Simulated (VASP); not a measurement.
VASP runs on Cl (atoms displaced from the space group 64 structure) share one base input (PBE GGA, plane waves, VASP's PBE PAW potentials (set 64)) and change the settings named in each case.

**POSCAR**
```
Cl
1
    2.2400000000    -3.1200000000     0.0000000000
    2.2400000000     3.1200000000     0.0000000000
    0.0000000000     0.0000000000     8.2600000000
Cl
4
Direct
  0.8885860000   0.8661970000   0.8915310000
  0.6156650000   0.6219550000   0.4021350000
  0.3850110000   0.3693160000   0.5998330000
  0.1107380000   0.1425320000   0.1065000000
```

### KPOINTS
```
Automatic
0
gamma
  5 5 2
```

### INCAR
```
SYSTEM=Cl
SIGMA=0.05   # width (eV)
ENCUT=300   # plane-wave cut-off (eV)
ALGO=Normal   # blocked Davidson
ISIF=2   # forces and stress, cell fixed
GGA=PE   # PBE
PREC=Accurate
NELM=100   # most electronic steps
LREAL=F   # projection in real space or not
LASPH=T   # aspherical one-centre terms
ISMEAR=0
EDIFF=1E-6   # SCF stop (eV)
LCHARG=F
LWAVE=F
```

POTCAR, in this order: Cl (PBE.64 set). Program: vasp_std.

```tsv
change	E(σ→0) (eV/atom)	pressure (GPa)	largest force (eV/Å)	−TS (eV)
base run	-1.8027	-0.24	1.225	0.0000
EDIFF = 1E-09, ENCUT = 420, KPOINTS 7×7×3 Γ-centred mesh	-1.8063	0.14	1.238	0.0000
ENCUT = 150, ISMEAR = -1, SIGMA = 0.136, KPOINTS 4×4×4 Γ-centred mesh	-1.8795	-36.68	2.821	-0.0012
ENCUT = 150, ISMEAR = -1, SIGMA = 0.5, KPOINTS 8×8×8 Γ-centred mesh	-1.8202	-35.27	3.064	-1.0419
ENCUT = 240, ISMEAR = 1, SIGMA = 0.5, KPOINTS 2×2×2 Γ-centred mesh	-1.7667	-3.41	1.361	0.0979
ENCUT = 240, SIGMA = 0.136, KPOINTS 6×6×6 Γ-centred mesh	-1.7924	-3.65	1.216	0.0000
AEXX = 0.2, AGGAC = 0.81, AGGAX = 0.72, ALDAC = 0.19, GGA = B3, HFRCUT = -1, ISYM = 3, LHFCALC = .TRUE., PRECFOCK = Fast, KPOINTS 2×2×2 Γ-centred mesh	-2.5417	-2.08	1.591	0.0000
AEXX = 0.25, HFSCREEN = 0.2, ISYM = 3, LHFCALC = .TRUE., PRECFOCK = Fast, KPOINTS 4×4×4 Γ-centred mesh	-2.6173	-1.46	1.981	0.0000
```
 Energies of different potentials or functionals have different zeros.  At 300 eV the pressure can carry a Pulay error. At 240 eV this error dominates the pressure. At 150 eV the basis is far too small: the large negative pressures and the raised forces there are artefacts of the cutoff, not properties of the crystal.

Left out are runs that ran out of time, are held back, or changed the cell or the kind of run, fixed moments of cells without a moment, rows past the twelfth, gaps on odd meshes, pressures of charged cells and columns that move by less than the noise.

The structure is a typed Cl crystal. The cell was not relaxed at this level, its atoms were moved at random.
